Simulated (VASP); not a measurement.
Method: PBEsol GGA, VASP's PBE PAW potentials (set 64) (plane waves; VASP).

The input files of a VASP run:

File KPOINTS:
```
k-points along high-symmetry lines
15
Line-mode
Reciprocal
  0.000000   0.000000   0.000000 ! GAMMA
  0.000000   0.500000   0.000000 ! X

  0.000000   0.500000   0.000000 ! X
  0.500000   0.500000   0.000000 ! M

  0.500000   0.500000   0.000000 ! M
  0.000000   0.000000   0.000000 ! GAMMA

  0.000000   0.000000   0.000000 ! GAMMA
  0.500000   0.500000   0.500000 ! R

  0.500000   0.500000   0.500000 ! R
  0.000000   0.500000   0.000000 ! X

  0.500000   0.500000   0.500000 ! R
  0.500000   0.500000   0.000000 ! M
```

### POSCAR
```
HfSi
1
    3.2488633885    -0.0000000000     0.0000000000
    0.0000000000     3.2488633885     0.0000000000
   -0.0000000000     0.0000000000     3.2488633885
Hf Si
1 1
Direct
  0.0000000000   0.0000000000   0.0000000000
  0.5000000000   0.5000000000   0.5000000000
```

**INCAR**
```
SYSTEM = HfSi
PREC = Accurate
ENCUT = 400
EDIFF = 1E-7
NELM = 100
ALGO = Normal
LREAL = .FALSE.
LASPH = .TRUE.
ISMEAR = 0
SIGMA = 0.05
GGA = PS
LMAXMIX = 6
LWAVE = .FALSE.
LCHARG = .FALSE.
LORBIT = 11
ICHARG = 11
```

POTCAR, in this order: Hf_pv Si (PBE.64 set). Program: vasp_std. Read from the step before: CHGCAR.

Output of the run:

### OUTCAR
```
 ion  position               nearest neighbor table
   1  0.000  0.000  0.000-   2 2.81   2 2.81   2 2.81   2 2.81   2 2.81   2 2.81   2 2.81   2 2.81
  LATTYP: Found a simple cubic cell.
 ALAT       =     3.2488633885
 Subroutine PRICEL returns:
 Original cell was already a primitive cell.
 Subroutine GETGRP returns: Found 48 space group operations
The static configuration has the point symmetry O_h .
The dynamic configuration has the point symmetry O_h .
 Subroutine INISYM returns: Found 48 space group operations
   k-points           NKPTS =     90   k-points in BZ     NKDIM =     90   number of bands    NBANDS=     11
   number of dos      NEDOS =    301   number of ions     NIONS =      2
   total plane-waves  NPLWV =  13824
   dimension x,y,z NGX =    24 NGY =   24 NGZ =   24
   dimension x,y,z NGXF=    48 NGYF=   48 NGZF=   48
   ions per type =               1   1
   PREC   = accura    normal or accurate (medium, high low for compatibility)
   ISTART =      0    job   : 0-new  1-cont  2-samecut
   ICHARG =     11    charge: 1-file 2-atom 10-const
   ISPIN  =      1    spin polarized calculation?
   LNONCOLLINEAR =      F non collinear calculations
   LSORBIT =      F    spin-orbit coupling
   INIWAV =      1    electr: 0-lowe 1-rand  2-diag
   ENCUT  =  400.0 eV  29.40 Ry    5.42 a.u.   5.30  5.30  5.30*2*pi/ulx,y,z
   NELM   =    100;   NELMIN=  2; NELMDL= -5     # of ELM steps
   EDIFF  = 0.1E-06   stopping-criterion for ELM
   LREAL  =      F    real-space projection
   NLSPLINE    = F    spline interpolate recip. space projectors
   LMAXMIX     =    6 max onsite mixed and CHGCAR
   VOSKOWN=      0    Vosko Wilk Nusair interpolation
   EDIFFG = 0.1E-05   stopping-criterion for IOM
   NSW    =      0    number of steps for IOM
   NBLOCK =      1;   KBLOCK =      1    inner block; outer block
   IBRION =     -1    ionic relax: 0-MD 1-quasi-New 2-CG
   NFREE  =      0    steps in history (QN), initial steepest desc. (CG)
   ISIF   =      2    stress and relaxation
   ISYM   =      2    0-nonsym 1-usesym 2-fastsym
   TEIN   =    0.0    initial temperature
   TEBEG  =    0.0;   TEEND  =   0.0 temperature during run
   SMASS  =  -3.00    Nose mass-parameter (am)
...
```

OSZICAR:
```
       N       E                     dE             d eps       ncg     rms          rms(c)
DAV:   1     0.148240904846E+02    0.14824E+02   -0.64569E+03  2004   0.936E+02
DAV:   2    -0.165690603713E+02   -0.31393E+02   -0.29567E+02  2477   0.170E+02
DAV:   3    -0.175391709037E+02   -0.97011E+00   -0.95133E+00  2545   0.218E+01
DAV:   4    -0.175513102616E+02   -0.12139E-01   -0.12024E-01  2515   0.256E+00
DAV:   5    -0.175514975634E+02   -0.18730E-03   -0.18726E-03  2577   0.244E-01
DAV:   6    -0.175515017601E+02   -0.41967E-05   -0.41965E-05  2521   0.310E-02
DAV:   7    -0.175515019032E+02   -0.14316E-06   -0.14193E-06  2513   0.444E-03
DAV:   8    -0.175515019088E+02   -0.55848E-08   -0.59441E-08  1837   0.772E-04
   1 F= -.17551502E+02 E0= -.17550923E+02  d E =-.115775E-02
```

**OUTCAR**
```
 val. band max:        7.4048113300   @ k =   0.1786   0.5000   0.1786

 cond. band min:       7.4634259921   @ k =   0.5000   0.5000   0.2143



 k-point     1 :       0.0000    0.0000    0.0000
  band No.  band energies     occupation
      1     -22.9000      2.00000
      2     -22.9000      2.00000
      3     -22.9000      2.00000
      4      -3.9846      2.00000
      5       5.3759      2.00000
      6       5.3759      2.00000
      7       9.3292      0.00000
      8       9.3292      0.00000
      9       9.3292      0.00000
     10      11.1077      0.00000
     11      11.1077      0.00000

 k-point     2 :       0.0000    0.0357    0.0000
  band No.  band energies     occupation
      1     -22.9050      2.00000
      2     -22.8995      2.00000
      3     -22.8995      2.00000
      4      -3.9622      2.00000
      5       5.3557      2.00000
      6       5.3884      2.00000
      7       9.2526      0.00000
      8       9.2526      0.00000
      9       9.2834      0.00000
     10      11.1180      0.00000
     11      11.1908      0.00000

 k-point     3 :       0.0000    0.0714    0.0000
  band No.  band energies     occupation
      1     -22.9198      2.00000
      2     -22.8982      2.00000
      3     -22.8982      2.00000
      4      -3.8951      2.00000
      5       5.2870      2.00000
      6       5.4255      2.00000
      7       9.0568      0.00000
      8       9.0568      0.00000
      9       9.1748      0.00000
     10      11.1365      0.00000
     11      11.4065      0.00000

 k-point     4 :       0.0000    0.1071    0.0000
  band No.  band energies     occupation
      1     -22.9435      2.00000
      2     -22.8961      2.00000
      3     -22.8961      2.00000
      4      -3.7843      2.00000
      5       5.1499      2.00000
      6       5.4866      2.00000
      7       8.7994      0.00000
      8       8.7994      0.00000
      9       9.0709      0.00000
     10      11.1714      0.00000
...
```

The density is held fixed in this step, so its total energy and stress have no physical meaning. This HfSi is a metal: bands cross the Fermi level, and the "val. band max" and "cond. band min" in the output are only the sampled levels just below and above it, not the edges of a gap. The occupations, too, are set from the k-points of the path alone, not from a uniform mesh. Unless said otherwise, spin-orbit coupling is left out, though it shifts the bands of the heavy elements here.

The structure was generated: HfSi was put into the CsCl type type (Pm-3m), which need not be its known phase. It was relaxed first, which changed the volume by -33 %.
